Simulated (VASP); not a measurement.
Computed with HSE06 screened hybrid, VASP's PBE PAW potentials (set 64) (plane waves; VASP).

VASP ran on this input.

**INCAR**
```
PREC = Normal
ENCUT = 400   # plane-wave cut-off (eV)
ISPIN = 2
LORBIT = 10
LWAVE = .FALSE.
NELMIN = 4
LASPH = .TRUE.   # aspherical one-centre terms
ISYM = 0
MAGMOM = 72*0.0139
ALGO = Normal
AEXX = 0.25
LCHARG = .FALSE.
LREAL = Auto
SYSTEM = Al35CN36
EDIFF = 1E-5   # SCF stop (eV)
NELM = 50   # most electronic steps
GGA = PE
NUPDOWN = 1
SIGMA = 0.05
HFSCREEN = 0.2
ISIF = 0
ISMEAR = 0
PRECFOCK = Fast
LHFCALC = .TRUE.
```

**KPOINTS**
```
Automatic mesh
0
Gamma
1 1 1
0 0 0
```

### POSCAR
```
Al35CN36
1
    4.6932676572    -8.1289780182     0.0000000000
    4.6932676572     8.1289780182     0.0000000000
    0.0000000000     0.0000000000    10.0192026154
Al N C
35 36 1
Direct
  0.2208170424   0.1122207358   0.2493438063
  0.1125807976   0.2241340762   0.9962831752
  0.2233171542   0.1121016472   0.7499785531
  0.1040930552   0.2201284083   0.4966186423
  0.2141111073   0.4403927126   0.2548295653
  0.1125784333   0.5551112640   0.9963013153
  0.2253885712   0.4460396311   0.7324416593
  0.1041586634   0.5506690023   0.4966355557
  0.2208126649   0.7752555028   0.2493710789
  0.1131947767   0.8899102030   0.0005260883
  0.2232992462   0.7778521432   0.7499499177
  0.1143851366   0.8904271087   0.4995054385
  0.5543864818   0.1104724164   0.2520882722
  0.4454478418   0.2239820207   0.0012553951
  0.5566063517   0.1116385943   0.7499030325
  0.4394223701   0.2266510791   0.5017454243
  0.5507116835   0.4496961828   0.2537758843
  0.4423288107   0.5543729542   0.9993066873
  0.5611357976   0.4458067973   0.7479202505
  0.5506852381   0.7675575704   0.2537300798
  0.4454837359   0.8880981601   0.0012666633
  0.5611075715   0.7819062172   0.7479167954
  0.4393991905   0.8792449196   0.5018007340
  0.8862882640   0.1089535329   0.2497994684
  0.7780446745   0.2223454294   0.0008211236
  0.8909049971   0.1130651403   0.7501498063
  0.7746833275   0.2206255981   0.4991357850
  0.8862414591   0.4438980585   0.2497981524
  0.7775789918   0.5558445761   0.0007423016
  0.8908910035   0.4444293123   0.7501406282
  0.7797744536   0.5629106026   0.5038568926
  0.8896293343   0.7780757324   0.2496819963
  0.7775493778   0.8883035231   0.0007249617
  0.8928399469   0.7797166543   0.7524893743
  0.7797234492   0.8833934637   0.5038497158
  0.2207205255   0.1119452981   0.4404985850
  0.1079339097   0.2194298657   0.1869221167
  0.2241663462   0.1119612681   0.9411514970
  0.1114500798   0.2205342533   0.6892478160
  0.1884120782   0.4274148408   0.4356821569
  0.1078792415   0.5551339657   0.1869502556
  0.2260588540   0.4463488286   0.9292759470
  0.1114607100   0.5575375685   0.6892552208
  0.2208036539   0.7754202690   0.4404447266
  0.1123759865   0.8895139615   0.1911913541
  0.2242874604   0.7789246125   0.9411181309
  0.1140126509   0.8903480016   0.6914351990
  0.5499502398   0.1082360171   0.4435003897
  0.4458959016   0.2259425349   0.1955042048
  0.5551925204   0.1108671358   0.9424041765
  0.4460120226   0.2242915014   0.6913964408
  0.5498790150   0.4701284146   0.4543125377
  0.4366646751   0.5515835268   0.1892043911
  0.5553437731   0.4459891298   0.9385188428
  0.4628610797   0.5647135353   0.6628006389
  0.5497938388   0.7463088157   0.4543510659
  0.4459167004   0.8865574012   0.1954579440
  0.5552834364   0.7758801402   0.9385474490
  0.4460426895   0.8883837502   0.6914545430
  0.8762959281   0.0999994351   0.4409388035
  0.7757612992   0.2211304621   0.1919315792
  0.8885187899   0.1109256930   0.9413145882
  0.7783322343   0.2224342714   0.6911469685
  0.8762475395   0.4428296577   0.4409529351
  0.7728501628   0.5547861633   0.1928695479
  0.8885608736   0.4441912892   0.9413201151
  0.7824122537   0.5581956833   0.6935261503
  0.8938282446   0.7802172641   0.4408018908
  0.7729260160   0.8846822504   0.1928625392
  0.8905909891   0.7786338678   0.9433744288
  0.7824363066   0.8908442154   0.6935400547
  0.5202349720   0.5933861399   0.5230505482
```

POTCAR, in this order: Al N C (PBE.64 set). Program: vasp_gam. Read from the step before: WAVECAR.

Output

**OSZICAR**
```
       N       E                     dE             d eps       ncg     rms          rms(c)
DAV:   1    -0.624788458689E+03   -0.62479E+03   -0.17704E+01   864   0.860E+00    0.483E+01
DAV:   2    -0.624917499714E+03   -0.12904E+00   -0.43328E-01   860   0.157E+00    0.337E+01
DAV:   3    -0.624899951341E+03    0.17548E-01   -0.18567E-02   848   0.314E-01    0.210E+01
DAV:   4    -0.624892548832E+03    0.74025E-02   -0.46507E-03   824   0.144E-01    0.125E+01
DAV:   5    -0.624890099675E+03    0.24492E-02   -0.10067E-03   812   0.718E-02    0.731E+00
DAV:   6    -0.624889274797E+03    0.82488E-03   -0.32258E-04   804   0.458E-02    0.423E+00
DAV:   7    -0.624889007257E+03    0.26754E-03   -0.97592E-05   804   0.267E-02    0.243E+00
DAV:   8    -0.624888922203E+03    0.85054E-04   -0.27040E-05   576   0.154E-02    0.142E+00
DAV:   9    -0.624888897043E+03    0.25159E-04   -0.16160E-05   460   0.119E-02    0.818E-01
DAV:  10    -0.624888891840E+03    0.52033E-05   -0.63503E-06   456   0.702E-03
   1 F= -.62488889E+03 E0= -.62488889E+03  d E =-.113503E-14  mag=     1.0000
```

**OUTCAR**
```
------------------------ aborting loop because EDIFF is reached ----------------------------------------
  volume of cell :      764.49
      direct lattice vectors                 reciprocal lattice vectors
     4.693267657 -8.128978018  0.000000000     0.106535582 -0.061508347  0.000000000
     4.693267657  8.128978018  0.000000000     0.106535582  0.061508347  0.000000000
     0.000000000  0.000000000 10.019202615     0.000000000  0.000000000  0.099808342
  FREE ENERGIE OF THE ION-ELECTRON SYSTEM (eV)
  ---------------------------------------------------
  free  energy   TOTEN  =      -624.8888918400 eV

  energy  without entropy=     -624.8888918400  energy(sigma->0) =     -624.88889184

  exchange ACFDT corr.  =         0.00000000  see jH, gK, PRB 81, 115126

 total charge

# of ion       s       p       d       tot
------------------------------------------
    1        0.411   0.446   0.000   0.857
    2        0.410   0.441   0.000   0.851
    3        0.412   0.448   0.000   0.860
    4        0.417   0.458   0.000   0.875
    5        0.414   0.452   0.000   0.866
    6        0.410   0.441   0.000   0.851
    7        0.405   0.415   0.000   0.819
    8        0.417   0.457   0.000   0.874
    9        0.411   0.446   0.000   0.857
   10        0.411   0.448   0.000   0.859
   11        0.412   0.448   0.000   0.860
   12        0.414   0.449   0.000   0.863
   13        0.410   0.444   0.000   0.854
   14        0.409   0.438   0.000   0.847
   15        0.410   0.441   0.000   0.851
   16        0.403   0.418   0.000   0.821
   17        0.409   0.432   0.000   0.840
   18        0.414   0.452   0.000   0.866
   19        0.415   0.446   0.000   0.861
   20        0.409   0.431   0.000   0.840
   21        0.409   0.438   0.000   0.847
   22        0.415   0.445   0.000   0.860
   23        0.403   0.418   0.000   0.821
   24        0.410   0.442   0.000   0.851
   25        0.411   0.447   0.000   0.858
   26        0.412   0.450   0.000   0.862
   27        0.409   0.442   0.000   0.851
   28        0.410   0.441   0.000   0.851
   29        0.409   0.441   0.000   0.851
   30        0.412   0.449   0.000   0.862
   31        0.417   0.456   0.000   0.873
   32        0.411   0.445   0.000   0.855
   33        0.409   0.441   0.000   0.851
   34        0.412   0.450   0.000   0.862
   35        0.417   0.455   0.000   0.872
   36        1.230   2.595   0.000   3.825
   37        1.228   2.589   0.000   3.817
   38        1.228   2.595   0.000   3.824
   39        1.230   2.597   0.000   3.827
   40        1.239   2.583   0.000   3.822
   41        1.228   2.589   0.000   3.817
   42        1.226   2.565   0.000   3.791
   43        1.230   2.597   0.000   3.827
   44        1.230   2.596   0.000   3.825
   45        1.228   2.595   0.000   3.823
   46        1.228   2.595   0.000   3.824
   47        1.228   2.596   0.000   3.824
   48        1.226   2.562   0.000   3.788
   49        1.228   2.577   0.000   3.805
   50        1.227   2.587   0.000   3.815
   51        1.229   2.598   0.000   3.827
   52        1.216   2.551   0.000   3.767
   53        1.229   2.604   0.000   3.834
   54        1.228   2.589   0.000   3.816
   55        1.217   2.564   0.000   3.782
   56        1.216   2.551   0.000   3.767
   57        1.227   2.577   0.000   3.805
   58        1.228   2.588   0.000   3.816
   59        1.229   2.598   0.000   3.827
   60        1.231   2.588   0.000   3.819
   61        1.228   2.595   0.000   3.823
   62        1.228   2.593   0.000   3.821
   63        1.228   2.594   0.000   3.823
   64        1.231   2.588   0.000   3.819
   65        1.227   2.586   0.000   3.814
   66        1.228   2.593   0.000   3.821
   67        1.230   2.607   0.000   3.837
   68        1.231   2.610   0.000   3.840
   69        1.227   2.586   0.000   3.813
   70        1.228   2.597   0.000   3.825
   71        1.230   2.607   0.000   3.836
   72        0.788   1.547   0.000   2.335
--------------------------------------------------
tot         59.376 110.243   0.000 169.619

 magnetization (x)

# of ion       s       p       d       tot
------------------------------------------
    1       -0.000   0.000   0.000  -0.000
    2        0.000   0.000   0.000   0.000
    3       -0.000   0.000   0.000   0.000
    4        0.000   0.000   0.000   0.000
    5       -0.000  -0.000   0.000  -0.000
    6        0.000   0.000   0.000   0.000
    7        0.009   0.010   0.000   0.019
    8        0.000   0.000   0.000   0.000
    9       -0.000   0.000   0.000  -0.000
   10        0.000   0.000   0.000   0.000
   11       -0.000   0.000   0.000   0.000
   12        0.001   0.000   0.000   0.002
   13       -0.000   0.000   0.000   0.000
...
```
(Selected blocks of OUTCAR.)

This is a single-point run: the atoms and the cell were held fixed, and the electronic loop converged.  The supercell is sampled at Γ alone, which is coarse: total energies, pressure and levels can be off, energies of defects by several tenths of an eV.

The cell is a supercell with a defect, built from AlN (wurtzite): C_Al. The cell's shape comes from a PBE relaxation.
